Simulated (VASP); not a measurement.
LuHg3: single point with PBE

The system is LuHg3.

```
CELL_PARAMETERS angstrom
3.66436 5.48202 0.05789
3.64798 -5.47090 -0.03898
-0.01264 -0.04394 -4.97498
ATOMIC_POSITIONS crystal
Hg 0.30952 0.12090 0.74815
Hg 0.69858 0.87631 0.25110
Hg 0.12967 0.32139 0.24173
Hg 0.87594 0.68775 0.74878
Hg 0.82100 0.17345 0.75971
Hg 0.18686 0.82155 0.26894
Lu 0.34923 0.62718 0.73536
Lu 0.63224 0.35286 0.24197
```

The cell was built by a generator and needn't be a form met in nature.

| Quantity | Value |
| --- | --- |
| Program | VASP 6.6.1 |
| Task | single point |
| Functional | PBE |
| Potentials or basis | VASP PAW PBE potentials, release 64 (Hg, Lu) |
| Cutoff | 520 eV |
| k mesh | 3 × 3 × 3 |
| Occupations | fermi-dirac, width 0.05 eV |
| Spin | no spin polarisation |

The pressure is -2.7 GPa. The largest force is 0.536 eV/Å. The band gap on the k mesh is none (metal or under the smearing width).

Forces in eV/Å, atoms in the order of the input:
```
Hg   0.356 -0.071 -0.108
Hg  -0.393  0.065 -0.025
Hg   0.190  0.118 -0.113
Hg  -0.425 -0.039 -0.118
Hg   0.044 -0.243  0.260
Hg   0.036  0.019  0.534
Lu   0.149  0.118 -0.306
Lu   0.043  0.033 -0.124
```

Stress tensor (GPa, compression positive):
```
-3.52 -0.25 -0.15
-0.25 -1.99 -0.43
-0.15 -0.43 -2.66
```

Levels at points of the mesh, in eV from the Fermi level:
| k point | band 58 | band 59 | band 60 | band 61 | band 62 | band 63 | band 64 | band 65 |
| --- | --- | --- | --- | --- | --- | --- | --- | --- |
| (0.00, 0.00, 0.00) | -2.60 | -2.19 | -0.91 | 0.69 | 0.92 | 1.13 | 1.52 | 1.70 |

Wall time 5.8 min on 1 thread of Intel(R) Xeon(R) 6975P-C (Granite Rapids), with other jobs on the host, peak memory 0.4 GiB.

Caveat: the k mesh is coarse (spacing up to 0.42 Å⁻¹), so the values aren't converged. Spin-orbit coupling is left out, which matters for the levels of Hg, Lu.
